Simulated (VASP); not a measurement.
OSZICAR of a VASP run on MoC$_{31}$Si$_{31}$:

File OSZICAR:
```
...
RMM:   8    -0.469055663901E+03   -0.46038E-05   -0.19806E-03   665   0.959E-02    0.708E-02
RMM:   9    -0.469055680547E+03   -0.16645E-04   -0.54545E-04   663   0.430E-02    0.435E-02
RMM:  10    -0.469055688942E+03   -0.83957E-05   -0.10228E-04   605   0.204E-02    0.133E-02
RMM:  11    -0.469055688545E+03    0.39698E-06   -0.19876E-05   407   0.932E-03
   2 F= -.46905569E+03 E0= -.46905569E+03  d E =-.978627E+00  mag=     2.0000
       N       E                     dE             d eps       ncg     rms          rms(c)
DAV:   1    -0.469342354153E+03   -0.28667E+00   -0.51762E+01   672   0.173E+01    0.307E+00
RMM:   2    -0.469382197852E+03   -0.39844E-01   -0.84672E-01   640   0.230E+00    0.264E+00
RMM:   3    -0.469372200967E+03    0.99969E-02   -0.14619E-01   646   0.902E-01    0.140E+00
RMM:   4    -0.469362087619E+03    0.10113E-01   -0.65381E-02   645   0.500E-01    0.701E-01
RMM:   5    -0.469362933560E+03   -0.84594E-03   -0.13505E-02   655   0.261E-01    0.241E-01
RMM:   6    -0.469363004770E+03   -0.71210E-04   -0.28794E-03   670   0.111E-01    0.128E-01
RMM:   7    -0.469362962194E+03    0.42576E-04   -0.88453E-04   644   0.571E-02    0.472E-02
RMM:   8    -0.469362990057E+03   -0.27863E-04   -0.19374E-04   671   0.293E-02    0.175E-02
RMM:   9    -0.469362984833E+03    0.52240E-05   -0.49967E-05   500   0.139E-02
   3 F= -.46936298E+03 E0= -.46936298E+03  d E =-.128592E+01  mag=     2.0000
       N       E                     dE             d eps       ncg     rms          rms(c)
DAV:   1    -0.469462220128E+03   -0.99230E-01   -0.15327E+01   672   0.979E+00    0.131E+00
RMM:   2    -0.469476723822E+03   -0.14504E-01   -0.32510E-01   640   0.141E+00    0.689E-01
RMM:   3    -0.469475212932E+03    0.15109E-02   -0.59924E-02   642   0.564E-01    0.356E-01
RMM:   4    -0.469475638839E+03   -0.42591E-03   -0.15532E-02   647   0.265E-01    0.263E-01
RMM:   5    -0.469475467592E+03    0.17125E-03   -0.41851E-03   654   0.143E-01    0.111E-01
RMM:   6    -0.469475544397E+03   -0.76806E-04   -0.10366E-03   683   0.706E-02    0.637E-02
RMM:   7    -0.469475537888E+03    0.65091E-05   -0.24069E-04   643   0.329E-02    0.219E-02
RMM:   8    -0.469475545050E+03   -0.71612E-05   -0.59650E-05   527   0.166E-02
   4 F= -.46947555E+03 E0= -.46947555E+03  d E =-.112560E+00  mag=     2.0000
       N       E                     dE             d eps       ncg     rms          rms(c)
DAV:   1    -0.469476001839E+03   -0.46395E-03   -0.62024E-02   736   0.623E-01    0.832E-02
RMM:   2    -0.469476059041E+03   -0.57202E-04   -0.13316E-03   640   0.896E-02    0.424E-02
RMM:   3    -0.469476051837E+03    0.72037E-05   -0.25151E-04   643   0.356E-02    0.229E-02
RMM:   4    -0.469476052573E+03   -0.73538E-06   -0.57826E-05   554   0.165E-02
   5 F= -.46947605E+03 E0= -.46947605E+03  d E =-.113068E+00  mag=     2.0000
       N       E                     dE             d eps       ncg     rms          rms(c)
DAV:   1    -0.469513672020E+03   -0.37620E-01   -0.49655E+00   672   0.551E+00    0.600E-01
RMM:   2    -0.469516512947E+03   -0.28409E-02   -0.78935E-02   640   0.703E-01    0.302E-01
RMM:   3    -0.469516498986E+03    0.13962E-04   -0.15701E-02   644   0.284E-01    0.210E-01
RMM:   4    -0.469516382031E+03    0.11695E-03   -0.44298E-03   649   0.134E-01    0.115E-01
RMM:   5    -0.469516404024E+03   -0.21993E-04   -0.11366E-03   677   0.706E-02    0.636E-02
RMM:   6    -0.469516425837E+03   -0.21813E-04   -0.20582E-04   653   0.328E-02    0.300E-02
RMM:   7    -0.469516431032E+03   -0.51956E-05   -0.63265E-05   524   0.171E-02
   6 F= -.46951643E+03 E0= -.46951643E+03  d E =-.403785E-01  mag=     2.0000
       N       E                     dE             d eps       ncg     rms          rms(c)
DAV:   1    -0.469517318229E+03   -0.89239E-03   -0.15193E-01   728   0.963E-01    0.105E-01
RMM:   2    -0.469517402855E+03   -0.84626E-04   -0.24474E-03   640   0.124E-01    0.538E-02
RMM:   3    -0.469517405950E+03   -0.30952E-05   -0.50469E-04   645   0.504E-02    0.385E-02
RMM:   4    -0.469517401329E+03    0.46208E-05   -0.14378E-04   649   0.240E-02    0.203E-02
RMM:   5    -0.469517402131E+03   -0.80106E-06   -0.33646E-05   439   0.128E-02
   7 F= -.46951740E+03 E0= -.46951740E+03  d E =-.413496E-01  mag=     2.0000
       N       E                     dE             d eps       ncg     rms          rms(c)
DAV:   1    -0.469535251706E+03   -0.17850E-01   -0.40743E+00   640   0.476E+00    0.514E-01
RMM:   2    -0.469538953677E+03   -0.37020E-02   -0.58900E-02   640   0.603E-01    0.253E-01
RMM:   3    -0.469539471478E+03   -0.51780E-03   -0.13276E-02   652   0.241E-01    0.171E-01
RMM:   4    -0.469539443484E+03    0.27995E-04   -0.26641E-03   653   0.108E-01    0.936E-02
RMM:   5    -0.469539432834E+03    0.10649E-04   -0.76776E-04   658   0.580E-02    0.613E-02
RMM:   6    -0.469539449102E+03   -0.16268E-04   -0.20650E-04   661   0.305E-02    0.240E-02
RMM:   7    -0.469539450581E+03   -0.14787E-05   -0.41282E-05   464   0.143E-02
   8 F= -.46953945E+03 E0= -.46953945E+03  d E =-.220485E-01  mag=     2.0000
       N       E                     dE             d eps       ncg     rms          rms(c)
DAV:   1    -0.469539800027E+03   -0.35092E-03   -0.97959E-02   736   0.737E-01    0.805E-02
RMM:   2    -0.469539893613E+03   -0.93586E-04   -0.14443E-03   640   0.947E-02    0.401E-02
RMM:   3    -0.469539908047E+03   -0.14434E-04   -0.32928E-04   653   0.378E-02    0.282E-02
RMM:   4    -0.469539906205E+03    0.18419E-05   -0.66679E-05   555   0.171E-02
   9 F= -.46953991E+03 E0= -.46953991E+03  d E =-.225041E-01  mag=     2.0000
       N       E                     dE             d eps       ncg     rms          rms(c)
DAV:   1    -0.469548387276E+03   -0.84792E-02   -0.23399E+00   640   0.360E+00    0.379E-01
RMM:   2    -0.469550128199E+03   -0.17409E-02   -0.28773E-02   640   0.420E-01    0.183E-01
RMM:   3    -0.469550414280E+03   -0.28608E-03   -0.70460E-03   651   0.168E-01    0.122E-01
RMM:   4    -0.469550409012E+03    0.52690E-05   -0.13518E-03   651   0.758E-02    0.640E-02
RMM:   5    -0.469550410860E+03   -0.18490E-05   -0.40010E-04   676   0.389E-02    0.435E-02
RMM:   6    -0.469550414365E+03   -0.35042E-05   -0.76705E-05   566   0.194E-02
  10 F= -.46955041E+03 E0= -.46955041E+03  d E =-.105082E-01  mag=     2.0000
       N       E                     dE             d eps       ncg     rms          rms(c)
DAV:   1    -0.469550749908E+03   -0.33905E-03   -0.13050E-01   704   0.849E-01    0.910E-02
RMM:   2    -0.469550857453E+03   -0.10755E-03   -0.16573E-03   640   0.101E-01    0.438E-02
RMM:   3    -0.469550876590E+03   -0.19137E-04   -0.41151E-04   654   0.404E-02    0.298E-02
RMM:   4    -0.469550876724E+03   -0.13372E-06   -0.76690E-05   583   0.181E-02
  11 F= -.46955088E+03 E0= -.46955088E+03  d E =-.109705E-01  mag=     2.0000
       N       E                     dE             d eps       ncg     rms          rms(c)
DAV:   1    -0.469553501809E+03   -0.26252E-02   -0.74006E-01   640   0.200E+00    0.214E-01
RMM:   2    -0.469553976990E+03   -0.47518E-03   -0.89383E-03   640   0.236E-01    0.112E-01
RMM:   3    -0.469554044961E+03   -0.67971E-04   -0.21185E-03   650   0.943E-02    0.744E-02
RMM:   4    -0.469554014909E+03    0.30052E-04   -0.47276E-04   642   0.449E-02    0.382E-02
RMM:   5    -0.469554019065E+03   -0.41555E-05   -0.15430E-04   671   0.246E-02    0.230E-02
RMM:   6    -0.469554021741E+03   -0.26757E-05   -0.25948E-05   413   0.113E-02
  12 F= -.46955402E+03 E0= -.46955402E+03  d E =-.314502E-02  mag=     2.0000
       N       E                     dE             d eps       ncg     rms          rms(c)
DAV:   1    -0.469554042654E+03   -0.23589E-04   -0.71833E-03   736   0.197E-01    0.221E-02
RMM:   2    -0.469554048705E+03   -0.60503E-05   -0.96537E-05   634   0.244E-02    0.112E-02
RMM:   3    -0.469554049568E+03   -0.86391E-06   -0.23235E-05   403   0.984E-03    0.758E-03
RMM:   4    -0.469554049531E+03    0.37722E-07   -0.46979E-06   383   0.443E-03
  13 F= -.46955405E+03 E0= -.46955405E+03  d E =-.317281E-02  mag=     2.0000
       N       E                     dE             d eps       ncg     rms          rms(c)
DAV:   1    -0.469554949627E+03   -0.90006E-03   -0.35356E-01   656   0.136E+00    0.145E-01
RMM:   2    -0.469555263958E+03   -0.31433E-03   -0.44652E-03   640   0.166E-01    0.742E-02
RMM:   3    -0.469555321480E+03   -0.57521E-04   -0.10674E-03   658   0.652E-02    0.487E-02
RMM:   4    -0.469555304989E+03    0.16490E-04   -0.18993E-04   648   0.288E-02    0.279E-02
RMM:   5    -0.469555301339E+03    0.36503E-05   -0.72232E-05   557   0.174E-02
  14 F= -.46955530E+03 E0= -.46955530E+03  d E =-.125181E-02  mag=     2.0000
       N       E                     dE             d eps       ncg     rms          rms(c)
DAV:   1    -0.469555305713E+03   -0.72390E-06   -0.19572E-03   736   0.101E-01    0.147E-02
RMM:   2    -0.469555308478E+03   -0.27643E-05   -0.35433E-05   441   0.137E-02    0.846E-03
RMM:   3    -0.469555309053E+03   -0.57592E-06   -0.79736E-06   382   0.584E-03    0.651E-03
RMM:   4    -0.469555308937E+03    0.11626E-06   -0.18593E-06   320   0.281E-03
  15 F= -.46955531E+03 E0= -.46955531E+03  d E =-.125941E-02  mag=     2.0000
       N       E                     dE             d eps       ncg     rms          rms(c)
DAV:   1    -0.469555644924E+03   -0.33587E-03   -0.12078E-01   640   0.832E-01    0.856E-02
RMM:   2    -0.469555715286E+03   -0.70361E-04   -0.15539E-03   640   0.992E-02    0.507E-02
RMM:   3    -0.469555722754E+03   -0.74685E-05   -0.35424E-04   650   0.394E-02    0.297E-02
RMM:   4    -0.469555714660E+03    0.80940E-05   -0.87672E-05   601   0.190E-02
  16 F= -.46955571E+03 E0= -.46955571E+03  d E =-.405723E-03  mag=     2.0000
```

Which electronic solver shows in the log?

Both blocked Davidson (DAV) and RMM-DIIS (RMM): each ionic step opens with Davidson and goes on with RMM-DIIS. The INCAR had ALGO = Fast.

How was spin treated?

Collinear spin (ISPIN = 2): the summary line carries one mag value, 2.00 μB in the cell.

Can the final energy be trusted as converged?

The run converged. It stopped with EDIFF = 1E-5, NELM = 100, NSW = 70 and EDIFFG = -0.03 after 16 ionic steps (PBE GGA, plane waves, VASP's PBE PAW potentials (set 64)).  The supercell is sampled at Γ alone, which is coarse: total energies, pressure and levels can be off, energies of defects by several tenths of an eV.

The cell is a supercell with a defect, built from SiC (zinc blende): Mo_Si-vac_C. The total moment is imposed (NUPDOWN), so this need not be the lowest spin state.
